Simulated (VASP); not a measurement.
An input for the unnamed code (written as the equivalent of a VASP run, and not itself run):

Unnamed-code input:
```yaml
crystal:
  lattice:
    - [0.0000000, 2.9080510, 2.9080510]
    - [2.9080510, 0.0000000, 2.9080510]
    - [2.9080510, 2.9080510, 0.0000000]
  atoms:
    - { symbol: Hg, position: [0.0000000, 0.0000000, 0.0000000] }
    - { symbol: S, position: [0.2500000, 0.2500000, 0.2500000] }
kpoints:
  mp_grid: { grid: [11, 11, 11] }
hamiltonian:
  xc: r2scan
  pseudopotentials: { kind: paw }
scf:
  occupations: { method: methfessel_paxton, width: 0.1 }
  max_iter: 100
output: { forces: true, stress: true, eigenvalues: true }
```

Q: Translate this input to VASP (INCAR, KPOINTS, POSCAR, choice of POTCAR).

A: Several could match; the one computed here: 
File POSCAR:
```
HgS
1
    0.0000000000     2.9080509900     2.9080509900
    2.9080509900     0.0000000000     2.9080509900
    2.9080509900     2.9080509900     0.0000000000
Hg S
1 1
Direct
  0.0000000000   0.0000000000   0.0000000000
  0.2500000000   0.2500000000   0.2500000000
```

INCAR:
```
# general
SYSTEM  = HgS
PREC    = Accurate
ENCUT   = 520   # plane-wave cut-off (eV)
LREAL   = .FALSE.
LASPH   = .TRUE.   # aspherical one-centre terms

# electronic loop
EDIFF   = 1E-7
NELM    = 100   # most electronic steps
ALGO    = Normal   # blocked Davidson
LMAXMIX = 6
LMIXTAU = .TRUE.

# smearing
ISMEAR  = 1   # Methfessel-Paxton
SIGMA   = 0.1   # width (eV)

# functional
METAGGA = R2SCAN

# ions
ISIF    = 2   # forces and stress, cell fixed

# output
LWAVE   = .FALSE.
LCHARG  = .FALSE.
```

KPOINTS:
```
Automatic
0
gamma
 11 11 11
0 0 0
```

POTCAR, in this order: Hg S (PBE.64 set). Program: vasp_std.

Limits of the translation: each code has its own PAW files, so the cut-off isn't converted (ENCUT is set for VASP's; basis.ecutwfc is left out, and the unnamed code then takes the one that its files recommend); the unnamed code stops its SCF on the density residual and VASP on the energy change (EDIFF).

The compound is HgS in the zinc blende structure, metacinnabar; cinnabar is the stable form. This cell is one point of a volume scan, at 0.94 of the reference volume.
